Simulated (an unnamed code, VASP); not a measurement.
# AlGaN2 in two plane-wave programs, part 2 of 2

Wanted: the spread between two codes on one cell, functional and k mesh. Of the first pair: The structure shown is the start of the unnamed-code relaxation below; VASP solves that cell, so the two are compared at the walk's first step.

VASP 6.6.1 and the unnamed code.

So far: Starting point; the unnamed code: relaxation, LDA.

**3. VASP: single point, LDA, start cell, pair 1**

Level of this step: LDA; plane waves and PAW (Al, N, Ga_d) (VASP).

The same cell, functional (in two slightly different forms), mesh and smearing now go to VASP, with its own data sets.

Lines of VASP's logs that name or quote its potential files are left out.

Contents of INCAR:

```
SYSTEM = AlGaN2
PREC = Accurate
ENCUT = 520
EDIFF = 1E-06
NELM = 120
ISMEAR = -1
SIGMA = 0.02
LREAL = .FALSE.
ALGO = Normal
GGA = PW92
NBANDS = 68
LORBIT = 11
LWAVE = .FALSE.
LCHARG = .FALSE.
ISIF = 2
LASPH = .TRUE.
GGA_COMPAT = .FALSE.
EFERMI = MIDGAP
KPAR = 4
```

Contents of POSCAR:

```
AlGaN2
1.0
    3.1623570000      0.0000000000      0.0000000000
    0.0000000000      3.1623570000      0.0000000000
    0.0000000000      0.0000000000     17.5970610000
Al N Ga
4 8 4
Direct
    0.0000000000      0.0000000000      0.0000000000
    0.5000000000      0.5000000000      0.1208525674
    0.0000000000      0.0000000000      0.2417051347
    0.5000000000      0.5000000000      0.3625577589
    0.5000000000      0.0000000000      0.0604262837
    0.0000000000      0.5000000000      0.1812788511
    0.5000000000      0.0000000000      0.3021314753
    0.0000000000      0.5000000000      0.4229840426
    0.5000000000      0.0000000000      0.5479840639
    0.0000000000      0.5000000000      0.6771314824
    0.5000000000      0.0000000000      0.8062789008
    0.0000000000      0.5000000000      0.9354263192
    0.0000000000      0.0000000000      0.4834103263
    0.5000000000      0.5000000000      0.6125577447
    0.0000000000      0.0000000000      0.7417051632
    0.5000000000      0.5000000000      0.8708525816
```

Contents of KPOINTS:

```
Automatic mesh
0
Gamma
8 8 2
0 0 0
```

Potentials, in the order of the species: Al, N and Ga_d (LDA family, release 64).

Launch:

```
> mpirun -np 4 vasp_std
```

Numbers of over 12 decimals in the logs are rounded to 6 here.

The log of the run:

```text
[banner, memory and clock lines left out]
running    4 mpi-ranks, on    1 nodes
 distrk:  each k-point on    1 cores,    4 groups
 distr:  one band on    1 cores,    1 groups

 POSCAR found type information on POSCAR AlN Ga
 POSCAR found :  3 types and      16 ions
|                                                                             |
|               ----> ADVICE to this user running VASP <----                  |
|                                                                             |
|     You enforced a specific xc type in the INCAR file but a different       |
|     [... a line on the potential file left out ...]
|     I HOPE YOU KNOW WHAT YOU ARE DOING!                                     |
|                                                                             |

 LDA part: xc-table for (Slater(with rela. corr.)+PW92), standard interpolation
 POSCAR, INCAR and KPOINTS ok, starting setup
 FFT: planning ... GRIDC
 FFT: planning ... GRID_SOFT
 FFT: planning ... GRID
 WAVECAR not read
 entering main loop
       N       E                     dE             d eps       ncg     rms          rms(c)
DAV:   1     0.124115231210E+04    0.12412E+04   -0.43990E+04  7844   0.230E+03
DAV:   2     0.163623488175E+03   -0.10775E+04   -0.99947E+03  7128   0.680E+02
DAV:   3    -0.112205726824E+03   -0.27583E+03   -0.26269E+03  8128   0.224E+02
DAV:   4    -0.138239252550E+03   -0.26034E+02   -0.25728E+02  8868   0.733E+01
DAV:   5    -0.139287821234E+03   -0.10486E+01   -0.10453E+01  9304   0.149E+01    0.228E+01
DAV:   6    -0.121047648087E+03    0.18240E+02   -0.63186E+01 11024   0.554E+01    0.705E+00
DAV:   7    -0.121369679328E+03   -0.32203E+00   -0.75520E+00  8344   0.108E+01    0.541E+00
DAV:   8    -0.121168992856E+03    0.20069E+00   -0.95813E-01  9724   0.764E+00    0.137E+00
DAV:   9    -0.121114054649E+03    0.54938E-01   -0.24819E-01 10920   0.531E+00    0.495E-01
DAV:  10    -0.121115977025E+03   -0.19224E-02   -0.28917E-02  8052   0.958E-01    0.233E-01
DAV:  11    -0.121116109672E+03   -0.13265E-03   -0.35636E-03 10420   0.804E-01    0.815E-02
DAV:  12    -0.121116056663E+03    0.53009E-04   -0.59864E-04  9804   0.356E-01    0.462E-02
DAV:  13    -0.121116074980E+03   -0.18317E-04   -0.23456E-04  9500   0.939E-02    0.198E-02
DAV:  14    -0.121116074624E+03    0.35564E-06   -0.17899E-05  9840   0.727E-02    0.114E-02
DAV:  15    -0.121116074003E+03    0.62124E-06   -0.56118E-06  8540   0.322E-02
   1 F= -.12111607E+03 E0= -.12111607E+03  d E =0.000000E+00
```

OUTCAR, selected parts (step 3):

```text
ion  position               nearest neighbor table
   1  0.000  0.000  0.000-   5 1.91   5 1.91  12 1.95  12 1.95   2 3.09   2 3.09   2 3.09   2 3.09

  LATTYP: Found a simple tetragonal cell.
 ALAT       =     3.1623570000
 C/A-ratio  =     5.5645396772

 Subroutine GETGRP returns: Found  4 space group operations
 (whereof  4 operations were pure point group operations)

The static configuration has the point symmetry C_2v.

 Found     50 irreducible k-points:

   k-points           NKPTS =     50   k-points in BZ     NKDIM =     50   number of bands    NBANDS=     68

   dimension x,y,z NGX =    24 NGY =   24 NGZ =  140
   dimension x,y,z NGXF=    48 NGYF=   48 NGZF=  280

   ENCUT  =  520.0 eV  38.22 Ry    6.18 a.u.   5.88  5.88 32.72*2*pi/ulx,y,z

   NELECT =     104.0000    total number of electrons

 k-points in reciprocal lattice and weights: Automatic mesh
   0.00000000  0.00000000  0.00000000       0.008
   0.12500000  0.00000000  0.00000000       0.016
   0.00000000  0.12500000  0.00000000       0.016
   0.25000000  0.00000000  0.00000000       0.016
   0.00000000  0.25000000  0.00000000       0.016
   0.37500000  0.00000000  0.00000000       0.016
   0.00000000  0.37500000  0.00000000       0.016
   0.50000000  0.00000000  0.00000000       0.008
   0.00000000  0.50000000  0.00000000       0.008
[...]
-0.37500000  0.50000000  0.50000000       0.016
   0.50000000  0.50000000  0.50000000       0.008

 average (electrostatic) potential at core
       1 -70.9531       2 -71.0179       3 -71.0109       4 -70.9779       5 -60.9522
       6 -60.9345       7 -60.9305       8 -61.1810       9 -61.1624      10 -61.1685
      11 -61.1669      12 -60.9165      13 -64.0781      14 -63.9251      15 -63.9216
      16 -63.9455

 E-fermi :   6.8772

 k-point     1 :       0.0000    0.0000    0.0000
  band No.  band energies     occupation
    ...
     48       5.0558      2.00000
     49       5.0814      2.00000
     50       5.4695      2.00000
     51       5.6659      2.00000
     52       5.6752      2.00000
     53       8.0792      0.00000
     54       8.2634      0.00000
     55       9.2726      0.00000
     56       9.4694      0.00000
     57       9.5553      0.00000
    ...

 k-point     2 :       0.1250    0.0000    0.0000
  band No.  band energies     occupation
    ...
     48       4.9175      2.00000
     49       5.0672      2.00000
     50       5.2630      2.00000
     51       5.4025      2.00000
     52       5.6370      2.00000
     53       8.7820      0.00000
     54       8.8326      0.00000
     55       9.7695      0.00000
     56       9.7822      0.00000
     57       9.9953      0.00000
    ...

 k-point     3 :       0.0000    0.1250    0.0000
  band No.  band energies     occupation
    ...
     48       4.9050      2.00000
     49       5.0927      2.00000
     50       5.2557      2.00000
     51       5.4096      2.00000
     52       5.6459      2.00000
     53       8.7778      0.00000
     54       8.8543      0.00000
     55       9.7586      0.00000
     56       9.8108      0.00000
     57       9.9733      0.00000
    ...

  Total       -7.0799711     -6.6695218     -5.1814510      0.0000000      0.0000000      0.0000000
  in kB      -64.4584914    -60.7216194    -47.1737112      0.0000000      0.0000000      0.0000000
  external PRESSURE =     -57.4512740 kB  Pullay stress =       0.0000000 kB

  energy-cutoff  :      520.00
  volume of cell :      175.98
      direct lattice vectors                 reciprocal lattice vectors
     3.162357000  0.000000000  0.000000000     0.316219832  0.000000000  0.000000000
     0.000000000  3.162357000  0.000000000     0.000000000  0.316219832  0.000000000
     0.000000000  0.000000000 17.597061000     0.000000000  0.000000000  0.056827671

 POSITION                                       TOTAL-FORCE (eV/Angst)
 -----------------------------------------------------------------------------------
      0.00000      0.00000      0.00000         0.000000      0.000000     -1.100868
      1.58118      1.58118      2.12665         0.000000      0.000000      0.010329
      0.00000      0.00000      4.25330         0.000000      0.000000      0.010206
      1.58118      1.58118      6.37995         0.000000      0.000000      0.021805
      1.58118      0.00000      1.06333         0.000000      0.000000     -0.003953
      0.00000      1.58118      3.18998         0.000000      0.000000     -0.007972
      1.58118      0.00000      5.31663         0.000000      0.000000      0.032593
      0.00000      1.58118      7.44328         0.000000      0.000000     -1.056033
      1.58118      0.00000      9.64291         0.000000      0.000000      0.056111
      0.00000      1.58118     11.91552         0.000000      0.000000     -0.003411
      1.58118      0.00000     14.18814         0.000000      0.000000     -0.027077
      0.00000      1.58118     16.46075         0.000000      0.000000      0.962081
      0.00000      0.00000      8.50660         0.000000      0.000000      1.094712
      1.58118      1.58118     10.77922         0.000000      0.000000      0.001985
      0.00000      0.00000     13.05183         0.000000      0.000000      0.003896
      1.58118      1.58118     15.32445         0.000000      0.000000      0.005597
 -----------------------------------------------------------------------------------
    total drift:                                0.000000      0.000000     -0.000543

  FREE ENERGIE OF THE ION-ELECTRON SYSTEM (eV)
  ---------------------------------------------------
  free  energy   TOTEN  =      -121.1160740028 eV

  energy  without entropy=     -121.1160740028  energy(sigma->0) =     -121.11607400

 total charge
# of ion       s       p       d       tot
------------------------------------------
    1        0.371   0.429   0.000   0.800
    2        0.373   0.444   0.000   0.818
    3        0.373   0.445   0.000   0.818
    4        0.375   0.444   0.000   0.820
    5        1.210   2.589   0.000   3.799
    6        1.209   2.591   0.000   3.801
    7        1.209   2.591   0.000   3.801
    8        1.209   2.566   0.000   3.775
    9        1.209   2.493   0.000   3.702
   10        1.210   2.490   0.000   3.700
   11        1.209   2.490   0.000   3.700
   12        1.207   2.518   0.000   3.726
   13        0.803   0.960  10.201  11.964
   14        0.800   0.918  10.180  11.898
   15        0.800   0.918  10.180  11.898
   16        0.797   0.918  10.180  11.895
--------------------------------------------------
tot         14.367  25.806  40.741  80.913

[... 3 further parts left out ...]
```

The run ends at a pressure of -5.75 GPa, with forces up to 1.1 eV/Å.

**4. Comparison**

Known differences besides the potentials themselves: the cutoff is 420 eV in the unnamed code and 520 eV in VASP; VASP's log shows a relativistic correction to its local exchange, the unnamed code's none. Total energies have different zeros and are not compared.

Forces on 7 of the 16 atoms, those with the largest forces and the largest differences (eV/Å; atoms numbered as in POSCAR):

```csv
atom,"unnamed code x, y, z","VASP x, y, z"
Al1,"0.000, 0.000, -1.099","0.000, 0.000, -1.101"
N7,"0.000, 0.000, 0.031","0.000, 0.000, 0.033"
N8,"0.000, 0.000, -1.018","0.000, 0.000, -1.056"
N9,"0.000, 0.000, 0.057","0.000, 0.000, 0.056"
N11,"0.000, 0.000, -0.029","0.000, 0.000, -0.027"
N12,"0.000, 0.000, 0.928","0.000, 0.000, 0.962"
Ga13,"0.000, 0.000, 1.084","0.000, 0.000, 1.095"
```

The forces differ by 7.6 meV/Å r.m.s., which is 2.5 % of the r.m.s. force of 0.305 eV/Å (both taken over all components).

**5. The unnamed code: relaxation, LDA**

This run makes the geometry at which the two programs are then compared. The cell compared in this pair holds 172.40 Å³, against 175.98 Å³ for the pair before.

The structure compared here is the end of the unnamed-code relaxation.

This is the run of step 2 again, met here at its other cell.

**6. VASP: single point, LDA, cell relaxed in part, pair 2**

The same cell, functional (in two slightly different forms), mesh and smearing now go to VASP, with its own data sets.

Edit INCAR of step 3 so:

```diff
@@ -2,3 +2,3 @@
 PREC = Accurate
-ENCUT = 520
+ENCUT = 600
 EDIFF = 1E-06
```

Contents of POSCAR:

```
AlGaN2
1.0
    3.1623566695      0.0000000000      0.0000000000
    0.0000000000      3.1623566695      0.0000000000
    0.0000000000      0.0000000000     17.2391967389
Al N Ga
4 8 4
Direct
    0.0000000000      0.0000000000      0.9972470728
    0.5000000000      0.5000000000      0.1185017975
    0.0000000000      0.0000000000      0.2399098020
    0.5000000000      0.5000000000      0.3611645267
    0.5000000000      0.0000000000      0.0578001208
    0.0000000000      0.5000000000      0.1792057998
    0.5000000000      0.0000000000      0.3006114787
    0.0000000000      0.5000000000      0.4211711522
    0.5000000000      0.0000000000      0.5505639071
    0.0000000000      0.5000000000      0.6792057998
    0.5000000000      0.0000000000      0.8078476924
    0.0000000000      0.5000000000      0.9372404474
    0.0000000000      0.0000000000      0.4860700659
    0.5000000000      0.5000000000      0.6148760706
    0.0000000000      0.0000000000      0.7435355289
    0.5000000000      0.5000000000      0.8723415337
```

KPOINTS is that of step 3.

Launch:

```
> mpirun -np 4 vasp_std
```

The log of the run:

```text
[banner, memory and clock lines left out]
running    4 mpi-ranks, on    1 nodes
[...]
[... a notice as in an earlier step ...]

 LDA part: xc-table for (Slater(with rela. corr.)+PW92), standard interpolation
 POSCAR, INCAR and KPOINTS ok, starting setup
[...]
entering main loop
       N       E                     dE             d eps       ncg     rms          rms(c)
DAV:   1     0.133638614740E+04    0.13364E+04   -0.47689E+04  4688   0.254E+03
DAV:   2     0.202177968113E+03   -0.11342E+04   -0.10518E+04  4128   0.743E+02
DAV:   3    -0.108938844744E+03   -0.31112E+03   -0.29564E+03  4924   0.243E+02
DAV:   4    -0.138426048857E+03   -0.29487E+02   -0.29109E+02  5092   0.793E+01
[...]
DAV:  13    -0.121248471110E+03   -0.33500E-04   -0.37546E-04  5644   0.120E-01    0.218E-02
DAV:  14    -0.121248470266E+03    0.84421E-06   -0.29157E-05  5848   0.130E-01    0.128E-02
DAV:  15    -0.121248469612E+03    0.65394E-06   -0.94816E-06  5188   0.277E-02
   1 F= -.12124847E+03 E0= -.12124847E+03  d E =0.000000E+00
```

Parts of OUTCAR (step 6):

```text
  Total       -3.7366860     -3.7366860      0.5883534      0.0000000      0.0000000      0.0000000
  in kB      -34.7262958    -34.7262958      5.4677683      0.0000000      0.0000000      0.0000000
  external PRESSURE =     -21.3282744 kB  Pullay stress =       0.0000000 kB

 POSITION                                       TOTAL-FORCE (eV/Angst)
 -----------------------------------------------------------------------------------
      0.00000      0.00000     17.19174         0.000000      0.000000      0.003776
      1.58118      1.58118      2.04288         0.000000      0.000000      0.000592
      0.00000      0.00000      4.13585         0.000000      0.000000     -0.000592
      1.58118      1.58118      6.22619         0.000000      0.000000     -0.003776
      1.58118      0.00000      0.99643         0.000000      0.000000     -0.001230
      0.00000      1.58118      3.08936         0.000000      0.000000      0.000000
      1.58118      0.00000      5.18230         0.000000      0.000000      0.001230
      0.00000      1.58118      7.26065         0.000000      0.000000     -0.027728
      1.58118      0.00000      9.49128         0.000000      0.000000     -0.001956
      0.00000      1.58118     11.70896         0.000000      0.000000      0.000000
      1.58118      0.00000     13.92665         0.000000      0.000000      0.001956
      0.00000      1.58118     16.15727         0.000000      0.000000      0.027728
      0.00000      0.00000      8.37946         0.000000      0.000000     -0.001885
      1.58118      1.58118     10.59997         0.000000      0.000000     -0.000162
      0.00000      0.00000     12.81796         0.000000      0.000000      0.000162
      1.58118      1.58118     15.03847         0.000000      0.000000      0.001885
 -----------------------------------------------------------------------------------
    total drift:                                0.000000      0.000000      0.000045

  FREE ENERGIE OF THE ION-ELECTRON SYSTEM (eV)
  ---------------------------------------------------
  free  energy   TOTEN  =      -121.2484696116 eV

  energy  without entropy=     -121.2484696116  energy(sigma->0) =     -121.24846961

[... 3 further parts left out ...]
[key lines of the parts left out:]
E-fermi :   7.0084
```

The run ends at a pressure of -2.13 GPa, with forces up to 0.028 eV/Å.

**7. Side by side**

What differs besides the data sets and the points named for the pairs above, as far as they apply: the cutoff is 420 eV in the unnamed code and 600 eV in VASP; the unnamed code's pressure holds a Pulay correction, VASP's none. Total energies have different zeros and are not compared.

The two programs side by side:

```csv
quantity,unnamed code,VASP,difference
pressure (GPa),-2.69,-2.13,-0.56
gap on the k mesh (eV),2.654,2.666,-0.012
```

The largest component of a force difference here is 28 meV/Å. A gap on the mesh is an upper bound, since the band edges may lie between its points.

**8. Results**

```yaml
r_m_s_force_difference_single_point_lda_start_cell_pair_1: 2.5 % of the r.m.s. force
difference_in_gap_on_the_k_mesh_single_point_lda_cell_relaxed_in_part_pair_2: -0.012 eV
difference_in_pressure_single_point_lda_cell_relaxed_in_part_pair_2: -0.56 GPa
```

The r.m.s. force difference is 2.5 % of the r.m.s. force (single point, LDA, start cell, pair 1), within the 3 % picked in this series as the mark of a large difference. How closely two codes agree says nothing of how well the functional describes the real material.

[Lines on the potential files, build, host, timing and source positions are cut from VASP's logs without a mark.]

[Logs are printed without paths, hosts, clocks, repeated set-up lines and the standing remarks that a program may print on its own settings, such as how far it seeks lower states.]

[Hosts, paths, dates, database ids (printed as entryN), source tags and the programs' standing remarks are cut or masked in the printed files.]

[VASP runs that did not converge can be left out without a line of their own.]
